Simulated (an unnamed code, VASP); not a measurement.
# Hf2CS2: VASP beside the unnamed code

One calculation is typed for both programs; each brings its own data sets. How far apart do they land? Of the first pair: The structure shown is the start of the unnamed-code relaxation below; VASP solves that cell, so the two are compared at the walk's first step.

Program: the unnamed code. Level of theory: plane waves, with VASP 6.6.1 beside it; LDA. Results are calculated unless marked as measured.

## 1. The structure

The cell holds 5 atoms: 1 C, 2 Hf and 2 S. Cell: a = 3.540 Å, b = 3.540 Å, c = 36.600 Å, α = 90.0°, β = 90.0°, γ = 120.0°. Vacuum lies along c.

## 2. The unnamed code: relaxation, LDA

The unnamed code runs on its PAW soft_1 files.

The two programs are compared at the cell with which this relaxation starts, whose forces are those of its first step.

The input, input.yaml:

```yaml
crystal:
  lattice:
    - [3.5401485, 0.0, 0.0]
    - [-1.77007425, 3.0658585342, 0.0]
    - [0.0, 0.0, 36.6]
  atoms:
    - { symbol: C, position: [0.0, 0.0, 0.5] }
    - { symbol: Hf, position: [0.3333333333, 0.6666666667, 0.5341530055] }
    - { symbol: Hf, position: [0.6666666667, 0.3333333333, 0.4658469945] }
    - { symbol: S, position: [0.6666666667, 0.3333333333, 0.5642076503] }
    - { symbol: S, position: [0.3333333333, 0.6666666667, 0.4357923497] }
  periodic: [true, true, false]
kpoints:
  mp_grid: { grid: [9, 9, 1] }
hamiltonian:
  xc: lda
  pseudopotentials: { kind: paw, paw: { folder: soft_1 }, xc_functional: pbe }
scf:
  occupations: { method: fermi_dirac, width: 0.02 }
relax:
  f_tol: 0.01
  max_steps: 100
  cell: {}
```

Launch:

```console
$ dft run input.yaml --threads 8 --pin off --max-ram 17510MiB --backend cpu --events-out ev --progress --plain --runs-dir out
```

Numbers of over 12 decimals in the logs are rounded to 6 here.

The log of the run:

```text
Engine: dft, aarch64-unknown-linux-gnu
Pseudopotentials: kind: paw
Pseudopotential: C, paw, valence charge 4, recommended cutoff 420 eV (normal), soft_1/C.paw
Pseudopotential: Hf, paw, valence charge 26, recommended cutoff 420 eV (normal), soft_1/Hf.paw
Pseudopotential: S, paw, valence charge 6, recommended cutoff 420 eV (normal), soft_1/S.paw
Functional definition: SPW92
  exchange = slater_x
  correlation = pw_c
Crystal: 5 atoms, lattice volume = 397.242 Å³
Basis set: ecut = 420 eV, 7713 PW (Γ)
Bands: 41, of which v1, the nominal top of the filled ones, is band 34 counted from 1 (33 counted from 0)
Symmetry: 12 space group operations
Space group: P-3m1 (ITA 164), of the structure as read, at distance tolerance 7.4e-5 Å
k-points: 12 of 81
Non-local potential: C, projectors of the file, l = 0: 2, l = 1: 2, l = 2: 1
Non-local potential: Hf, projectors of the file, l = 0: 3, l = 1: 2, l = 2: 2, l = 3: 3
Non-local potential: S, projectors of the file, l = 0: 2, l = 1: 2, l = 2: 1
PAW form: soft (Blöchl's): semilocal exchange-correlation on the pseudo side does not see the compensation charge
PAW frozen core: C, regenerated for the run's functional, and the local potential with it (the file was generated under x = pbe(κ = 0.804, μ = 0.219515), c = pbe(β = 0.066725))
PAW frozen core: Hf, regenerated for the run's functional, and the local potential with it (the file was generated under x = pbe(κ = 0.804, μ = 0.219515), c = pbe(β = 0.066725))
PAW frozen core: S, regenerated for the run's functional, and the local potential with it (the file was generated under x = pbe(κ = 0.804, μ = 0.219515), c = pbe(β = 0.066725))
PAW one-centre angular grid: C, 110 points (default); XC on 64 Gauss nodes
PAW one-centre angular grid: Hf, 590 points (default); XC on 64 Gauss nodes
PAW one-centre angular grid: S, 110 points (default); XC on 64 Gauss nodes
Initial density: superposition of atomic densities (neutral atoms: chi_scale 0, normalization atom)
Initial wavefunctions: pseudopotential atomic-orbital guess
Functional: x = slater, c = lda
SCF iter   1: F=—  HF=-32944.888866 eV  |F-HF|=—  |Δ(HF+E_count)|=         —  Δρ=4.36e-2  dr2=1.47e1  ethr=3.10e-3  ⟨swp⟩=15.6  Hψ=3645  notcnv=0
preconditioner: auto → Resta (q_TF=auto, 2.033 Å⁻¹)  ε∞=1.9  [insulator: Δε(μ)=1.758 eV  Ē_g=15.806 eV  σ=0.020 eV  W_gap=1.00  n_scr=22 (ndim 8)  ℏωp=14.9 eV  f_vac=0.771  D(μ)=0.00/eV (n_scr^D=0)  ε∞_Penn≈1.9  vacuum switching on, ρ_ref=1.8e-2 e/Å³]
SCF iter   2: F=—  HF=-32942.733074 eV  |F-HF|=—  |Δ(HF+E_count)|=    2.16e0  Δρ=3.05e-2  dr2=7.65e0  ethr=3.10e-3  ⟨swp⟩=5.8  Hψ=1417  notcnv=0  defer=14
preconditioner: auto → LDOS  [insulator: Δε(μ)=0.087 eV  Ē_g=16.334 eV  σ=0.020 eV  W_gap=0.52  n_scr=22 (ndim 8)  ℏωp=14.9 eV  f_vac=0.774  D(μ)=2.32/eV (n_scr^D=10)  ε∞_Penn≈1.8  β→1.0]
SCF iter   3: F=—  HF=-32941.488181 eV  |F-HF|=—  |Δ(HF+E_count)|=    1.24e0  Δρ=6.72e-3  dr2=2.04e-1  ethr=3.10e-3  ⟨swp⟩=5.0  Hψ=1221  notcnv=0  defer=12
SCF iter   4: F=—  HF=-32941.457539 eV  |F-HF|=—  |Δ(HF+E_count)|=   3.06e-2  Δρ=2.90e-3  dr2=8.89e-2  ethr=2.99e-4  ⟨swp⟩=5.3  Hψ=1455  notcnv=0  defer=12
SCF iter   5: F=—  HF=-32941.440478 eV  |F-HF|=—  |Δ(HF+E_count)|=   1.71e-2  Δρ=9.35e-4  dr2=7.54e-3  ethr=1.31e-4  ⟨swp⟩=4.8  Hψ=1130  notcnv=0  defer=12
SCF iter   6: F=—  HF=-32941.439421 eV  |F-HF|=—  |Δ(HF+E_count)|=   1.06e-3  Δρ=2.87e-4  dr2=3.28e-4  ethr=1.11e-5  ⟨swp⟩=3.2  Hψ=1243  notcnv=0  defer=12
SCF iter   7: F=—  HF=-32941.439433 eV  |F-HF|=—  |Δ(HF+E_count)|=   1.22e-5  Δρ=7.82e-5  dr2=1.44e-5  ethr=4.83e-7  ⟨swp⟩=3.7  Hψ=1230  notcnv=0  defer=12
SCF iter   8: F=—  HF=-32941.439432 eV  |F-HF|=—  |Δ(HF+E_count)|=   1.77e-6  Δρ=2.86e-5  dr2=1.90e-6  ethr=2.12e-8  ⟨swp⟩=3.1  Hψ=1211  notcnv=0  defer=12
SCF iter   9: F=-32941.439435 eV  HF=-32941.439435 eV  |F-HF|=4.84e-8  |Δ(HF+E_count)|=   3.57e-6  Δρ=5.11e-6  dr2=7.17e-8  ethr=1.47e-10  ⟨swp⟩=6.9  Hψ=3769  notcnv=0
SCF 1 converged in 9 iterations: F = -32941.439435 eV  dr2 = 7.17e-8
  greatest PAW one-centre occupation: 0.998 electrons in one spin orbital (limit 2), on the Hf atom at site 2 (counted from 0), in its partial waves of l = 3
relax step   1: F+E_penalty+E_count = -32941.43943512 eV  Δ(F+E_penalty+E_count) = +0.000e0 eV  max|allowed force component| = 4.228e0 eV/Å  Δτ_max = 0.0000 Å  P = +7.385 N/m  Ω = 397.242 Å³  fix = [c, alpha, beta]  reactions: c +0.000 N/m  (9 SCF iters, dr2 threshold 1.00e-7 eV, accepted)
[...]
relax step   8: F+E_penalty+E_count = -32943.28739058 eV  Δ(F+E_penalty+E_count) = +3.202e-3 eV  max|allowed force component| = 4.324e-3 eV/Å  Δτ_max = 0.0000 Å  P = -0.061 N/m  Ω = 357.334 Å³  fix = [c, alpha, beta]  reactions: c -0.000 N/m  stress off target by 6.05e-2 N/m on what of the cell is left free  SCF on the basis re-selected at this cell (its energy is not comparable with the rows above)  (7 SCF iters)
[...]
relax step   9: F+E_penalty+E_count = -32943.28743240 eV  Δ(F+E_penalty+E_count) = -4.182e-5 eV  max|allowed force component| = 1.602e-3 eV/Å  Δτ_max = 0.0010 Å  P = +0.007 N/m  Ω = 357.115 Å³  energy of the carried Pulay correction = +3.076e-5 eV  fix = [c, alpha, beta]  reactions: c +0.000 N/m  (5 SCF iters, dr2 threshold 4.24e-9 eV, accepted)
[...]
relax step  10: F+E_penalty+E_count = -32943.28739697 eV  Δ(F+E_penalty+E_count) = +3.543e-5 eV  max|allowed force component| = 1.585e-3 eV/Å  Δτ_max = 0.0000 Å  P = +0.006 N/m  Ω = 357.115 Å³  fix = [c, alpha, beta]  reactions: c +0.000 N/m  stress off target by 6.42e-3 N/m on what of the cell is left free  SCF on the basis re-selected at this cell (its energy is not comparable with the rows above)  (10 SCF iters)
basis re-selected at this cell: Δ(F+E_penalty+E_count) = +3.543e-5 eV, ΔP = -0.000 N/m vs the last step (what re-selecting the basis moved, of the pressure what is left beyond the Pulay correction that the steps carried, after the strain that the cell walked since its last selection, with what the two solves' SCF thresholds leave and, on support functions, any second-order correction that the steps lacked; it is no m [...]
SCF converged after 10 iterations
Free energy (F): -32943.287397 eV
Harris-Foulkes:  -32943.287397 eV  (|F-HF|=2.98e-10)
Internal energy: -32943.285343 eV  (E = F + TS)
E sigma→0 (E₀):  -32943.286370 eV
Entropy (-TS):   -0.002054 eV (-0.411 meV/atom)
Fermi energy:    -6.425134 eV
--- Per-component energies (eV) ---
  E_band       = -1467.191933
  E_kinetic    = 1117.334939
  E_local      = -321615.314970  (includes V_loc(G=0)·N_el)
  E_nonlocal   = 245.570527
  E_hartree    = 159844.601548
  E_xc         = -753.791776
  E_vxc        = -736.143186  (∫ρ·V_xc dr)
  E_paw        = -16157.779235  (= ΣΔE_a)
  E_vpaw       = -167.842138  (= ΣTr[D̂ρ^β])
  E_aug_tail   = 0.000205  (compensation charges beyond the density's cutoff)
  E_ewald      = 144370.810015
  E_core_change = 5.283404  (= ΣΔE_core)
  E_smearing   = -0.002054  (= −TS)
  E_closure    = -0.000000  (closes the sum)
  Σ components = -32943.287397   (vs F -32943.287397, Δ=0.00e0)
--- Forces (eV/Å), atoms counted from 1 ---
  atom   1  C      0.00000000     0.00000000     0.00000000
  atom   2  Hf     0.00000000     0.00000000     0.00130974
  atom   3  Hf     0.00000000    -0.00000000    -0.00130974
  atom   4  S      0.00000000    -0.00000000    -0.00158465
  atom   5  S     -0.00000000     0.00000000     0.00158465
  max |Σ_I F_I| component: 9.25e-18 eV/Å
--- 2D stress c σ (N/m, compression-positive) ---
        0.006424      -0.000000      -0.000000
       -0.000000       0.006424      -0.000000
       -0.000000      -0.000000       0.000000
  P = ½ c Tr σ = 0.0064 N/m
--- Relaxed structure (8 steps of the walk, 8 accepted, 2 SCFs on fresh bases) ---
  F+E_penalty+E_count = -32943.28739697 eV   max|allowed force component| = 1.585e-3 eV/Å   (the final SCF, on the basis selected at the relaxed cell)
  cell:  # Å, volume = 357.1155 Å³
    - [3.356591, 0.0, 0]
    - [-1.678296, 2.906893, 0]
    - [0, 0, 36.6]
  atoms:
    - { symbol: C, position: [0, 0, 0.5] }
    - { symbol: Hf, position: [0.333333, 0.666667, 0.535465] }
    - { symbol: Hf, position: [0.666667, 0.333333, 0.464535] }
    - { symbol: S, position: [0.666667, 0.333333, 0.578009] }
    - { symbol: S, position: [0.333333, 0.666667, 0.421991] }
```

Elapsed: 18 s, on 8 threads of Arm Neoverse V1, shared host; peak memory 1.1 GiB.

Reading the cycles: dr2 is the Hartree energy of the density residual (eV), the measure of convergence; HF is the Harris–Foulkes estimate of the energy, which meets the free energy F at convergence.

## 3. VASP: single point, LDA, start cell, pair 1

The same cell, functional (in two slightly different forms), mesh and smearing now go to VASP, with its own data sets.

Lines of VASP's logs that name or quote its potential files are left out.

The input, INCAR:

```
SYSTEM = Hf2CS2
PREC = Accurate
ENCUT = 520
EDIFF = 1E-06
NELM = 120
ISMEAR = -1
SIGMA = 0.02
LREAL = .FALSE.
ALGO = Normal
GGA = CA
NBANDS = 24
LASPH = .TRUE.
LORBIT = 11
LWAVE = .FALSE.
LCHARG = .FALSE.
ISIF = 2
LDIPOL = .TRUE.
IDIPOL = 3
DIPOL = 0.5 0.5 0.5
LVHAR = .TRUE.
GGA_COMPAT = .FALSE.
NELMDL = -8
KPAR = 2
```

The input, POSCAR:

```
Hf2CS2
1.0
    3.5401490000      0.0000000000      0.0000000000
   -1.7700740000      3.0658590000      0.0000000000
    0.0000000000      0.0000000000     36.6000000000
C Hf S
1 2 2
Direct
    0.0000000000      0.0000000000      0.5000000000
    0.3333332392      0.6666666667      0.5341530055
    0.6666664784      0.3333333333      0.4658469945
    0.6666664784      0.3333333333      0.5642076503
    0.3333332392      0.6666666667      0.4357923497
```

The input, KPOINTS:

```
Automatic mesh
0
Gamma
9 9 1
0 0 0
```

The projector-augmented-wave data sets are C, Hf_pv and S (LDA family, release 64).

Launch:

```console
$ mpirun -np 2 vasp_std
```

The log of the run:

```text
[banner, memory and clock lines left out]
running    2 mpi-ranks, on    1 nodes
 distrk:  each k-point on    1 cores,    2 groups
 distr:  one band on    1 cores,    1 groups

 POSCAR found type information on POSCAR C HfS
 POSCAR found :  3 types and       5 ions
 LDA part: xc-table for (Slater(with rela. corr.)+CA(PZ))
 , standard interpolation
 POSCAR, INCAR and KPOINTS ok, starting setup
 FFT: planning ... GRIDC
 FFT: planning ... GRID_SOFT
 FFT: planning ... GRID
 WAVECAR not read
 entering main loop
       N       E                     dE             d eps       ncg     rms          rms(c)
DAV:   1     0.221587024120E+03    0.22159E+03   -0.16204E+04   744   0.112E+03
DAV:   2    -0.213606028688E+02   -0.24295E+03   -0.23654E+03   832   0.228E+02
DAV:   3    -0.500871258728E+02   -0.28727E+02   -0.28520E+02   752   0.737E+01
DAV:   4    -0.508783579479E+02   -0.79123E+00   -0.78679E+00   808   0.145E+01
DAV:   5    -0.509023951554E+02   -0.24037E-01   -0.24027E-01   776   0.229E+00
DAV:   6    -0.509033545488E+02   -0.95939E-03   -0.95927E-03   808   0.458E-01
DAV:   7    -0.509034029160E+02   -0.48367E-04   -0.48366E-04   784   0.915E-02
DAV:   8    -0.509034050989E+02   -0.21828E-05   -0.21827E-05   720   0.191E-02    0.905E+01
DAV:   9    -0.457024531302E+02    0.52010E+01   -0.27528E+01   688   0.236E+01    0.627E+01
DAV:  10    -0.460242511867E+02   -0.32180E+00   -0.89712E+00   672   0.134E+01    0.803E+00
DAV:  11    -0.453954326804E+02    0.62882E+00   -0.33069E+00   744   0.883E+00    0.343E+00
DAV:  12    -0.454167444949E+02   -0.21312E-01   -0.45759E-01   704   0.316E+00    0.193E+00
DAV:  13    -0.454081287647E+02    0.86157E-02   -0.77137E-02   696   0.119E+00    0.108E+00
DAV:  14    -0.454076351977E+02    0.49357E-03   -0.14633E-02   688   0.524E-01    0.289E-01
[...]
DAV:  23    -0.454094460879E+02   -0.28611E-04   -0.69212E-07   560   0.338E-03    0.960E-03
DAV:  24    -0.454095130637E+02   -0.66976E-04   -0.55808E-06   552   0.817E-03    0.138E-02
DAV:  25    -0.454095240918E+02   -0.11028E-04   -0.35000E-07   536   0.256E-03    0.115E-02
DAV:  26    -0.454095361224E+02   -0.12031E-04   -0.13688E-06   464   0.470E-03    0.211E-03
DAV:  27    -0.454095393721E+02   -0.32497E-05   -0.15086E-07   384   0.196E-03    0.204E-03
DAV:  28    -0.454095436108E+02   -0.42388E-05   -0.13205E-07   416   0.111E-03    0.672E-04
DAV:  29    -0.454095454042E+02   -0.17933E-05   -0.51784E-08   400   0.686E-04    0.412E-04
DAV:  30    -0.454095460405E+02   -0.63630E-06   -0.13748E-08   376   0.355E-04
   1 F= -.45409546E+02 E0= -.45409534E+02  d E =-.245354E-04
```

[end of part 1 of 2]

[Lines on the potential files, build, host, timing and source positions are cut from VASP's logs without a mark.]

[Logs are printed without paths, hosts, clocks, repeated set-up lines and the standing remarks that a program may print on its own settings, such as how far it seeks lower states.]

[Hosts, paths, dates, database ids (printed as entryN), source tags and the programs' standing remarks are cut or masked in the printed files.]

[VASP runs that did not converge can be left out without a line of their own.]
